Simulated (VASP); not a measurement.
Computed results, one entry a study.

```xyz
5
Lattice="3.535 0.000 0.000 -1.767 3.061 0.000 0.000 0.000 26.324" Properties=species:S:1:pos:R:3 subject="2H-MoTe2 under arsenene, AA: relaxation and electronic structure" method="PBE with D3(BJ), no spin polarisation; plane waves and PAW (Te, Mo, As) (and 1 further level or step)" program="VASP 6.6.1" settings_of_one_run="PAW datasets (Te, Mo, As), PAW release PBE 64, 12×12×1 k-mesh, ENCUT 400 eV, ISMEAR -1, SIGMA 0.05 eV" notes="Values taken over the cell’s volume include its vacuum. Semilocal band edges put the ionisation potential too low and the gap too small. Spin-orbit coupling is left out, which matters for the heavy elements here." ionisation_potential_of_the_clean_slab="4.73 eV" polarisability_per_area_of_the_slab_or_monolayer="0.821 Å"
Te    0.000    2.041    9.151
Te    0.000    2.041   12.753
Mo    0.000    0.000   10.953
As    1.767    1.020   15.819
As    0.000    2.041   17.234
```

Measured cost of this study's runs, whether or not they are used above (VASP, PBE+D3(BJ), Te2MoAs2, 5 atoms), all on 2 MPI ranks of AMD EPYC 7R43 (Zen 3), shared host:

| run | k-mesh | cutoff | runs | wall time |
| --- | --- | --- | --- | --- |
| cell relaxation | 12×12×1 | 400 eV | 1 | 6 min |
| SCF and DOS | 12×12×1 | 300 eV | 1 | 53 s |
| SCF | 12×12×1 | 300 eV | 2 | 38 to 41 s each |
| SCF (altered settings) | 8×8×1 | 300 eV | 1 | 34 s |

[Lines on the potential files, build, host, timing and source positions are cut from VASP's logs without a mark.]

[Logs are printed without paths, hosts, clocks, repeated set-up lines and the standing remarks that a program may print on its own settings, such as how far it seeks lower states.]

[Hosts, paths, dates, database ids (printed as entryN), source tags and the programs' standing remarks are cut or masked in the printed files.]

[Runs that stopped without an error message from VASP are left out.]

[In band tables of VASP the shares of atoms and orbitals are scaled to a sum of 1 inside the atoms' spheres.]
